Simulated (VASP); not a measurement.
Calculation: PBEsol GGA, VASP's PBE PAW potentials (set 64) (plane waves; VASP).

VASP ran on this input.

POSCAR:
```
B
1.87880
  0.9999998807   0.0000000000   0.0000000000
  0.0000000000   0.9999998807   0.0000000000
  0.0000000000   0.0000000000   0.9999998807
B
1
Cart
  0.0000000000   0.0000000000   0.0000000000
```

### INCAR
```
ALGO = Normal
EDIFF = 1E-7
ENCUT = 520
GGA = PS
ICHARG = 11
ISMEAR = 0
LASPH = .TRUE.
LCHARG = .FALSE.
LORBIT = 11
LREAL = .FALSE.
LWAVE = .FALSE.
NELM = 100
PREC = Accurate
SIGMA = 0.05
SYSTEM = B
```

### KPOINTS
```
k-points along high-symmetry lines
15
Line-mode
Reciprocal
  0.000000   0.000000   0.000000 ! GAMMA
  0.000000   0.500000   0.000000 ! X

  0.000000   0.500000   0.000000 ! X
  0.500000   0.500000   0.000000 ! M

  0.500000   0.500000   0.000000 ! M
  0.000000   0.000000   0.000000 ! GAMMA

  0.000000   0.000000   0.000000 ! GAMMA
  0.500000   0.500000   0.500000 ! R

  0.500000   0.500000   0.500000 ! R
  0.000000   0.500000   0.000000 ! X

  0.500000   0.500000   0.500000 ! R
  0.500000   0.500000   0.000000 ! M
```

POTCAR, in this order: B (PBE.64 set). Program: vasp_std. Read from the step before: CHGCAR.

The resulting files:

File OSZICAR:
```
       N       E                     dE             d eps       ncg     rms          rms(c)
DAV:   1    -0.315931849036E+00   -0.31593E+00   -0.14235E+03   935   0.438E+02
DAV:   2    -0.496459178678E+01   -0.46487E+01   -0.41360E+01  1265   0.610E+01
DAV:   3    -0.498033060585E+01   -0.15739E-01   -0.15738E-01   980   0.395E+00
DAV:   4    -0.498033347303E+01   -0.28672E-05   -0.28660E-05  1320   0.447E-02
DAV:   5    -0.498033347336E+01   -0.33475E-09   -0.16715E-09   970   0.296E-04
DAV:   6    -0.498033347314E+01    0.21652E-09   -0.31948E-13  1115   0.395E-06
   1 F= -.49803335E+01 E0= -.49799085E+01  d E =-.849873E-03
```

**OUTCAR**
```
 val. band max:        9.4651144872   @ k =   0.4286   0.5000   0.4286

 cond. band min:       9.6209344881   @ k =   0.5000   0.5000   0.3929



 k-point     1 :       0.0000    0.0000    0.0000
  band No.  band energies     occupation
      1      -8.7705      2.00000
      2      20.8403      0.00000
      3      20.8403      0.00000
      4      20.8403      0.00000
      5      31.2943      0.00000

 k-point     2 :       0.0000    0.0357    0.0000
  band No.  band energies     occupation
      1      -8.7269      2.00000
      2      20.3540      0.00000
      3      20.8772      0.00000
      4      20.8772      0.00000
      5      31.3455      0.00000

 k-point     3 :       0.0000    0.0714    0.0000
  band No.  band energies     occupation
      1      -8.5962      2.00000
      2      19.1218      0.00000
      3      20.9872      0.00000
      4      20.9872      0.00000
      5      31.4986      0.00000

 k-point     4 :       0.0000    0.1071    0.0000
  band No.  band energies     occupation
      1      -8.3785      2.00000
      2      17.5079      0.00000
      3      21.1681      0.00000
      4      21.1681      0.00000
      5      31.7533      0.00000

 k-point     5 :       0.0000    0.1429    0.0000
  band No.  band energies     occupation
      1      -8.0739      2.00000
      2      15.7379      0.00000
      3      21.4163      0.00000
      4      21.4163      0.00000
      5      32.1082      0.00000

 k-point     6 :       0.0000    0.1786    0.0000
  band No.  band energies     occupation
      1      -7.6829      2.00000
      2      13.9242      0.00000
      3      21.7261      0.00000
      4      21.7261      0.00000
      5      32.5618      0.00000

 k-point     7 :       0.0000    0.2143    0.0000
  band No.  band energies     occupation
      1      -7.2058      2.00000
      2      12.1217      0.00000
      3      22.0896      0.00000
      4      22.0896      0.00000
...
```

The density is held fixed in this step, so its total energy and stress have no physical meaning. This crystal is a metal: the "val. band max" and "cond. band min" are only the highest filled and lowest empty levels among the sampled k-points, and the space between them is no band gap.

The structure was generated: B was put into the simple-cubic type (Pm-3m), which need not be its known phase. It was relaxed first.
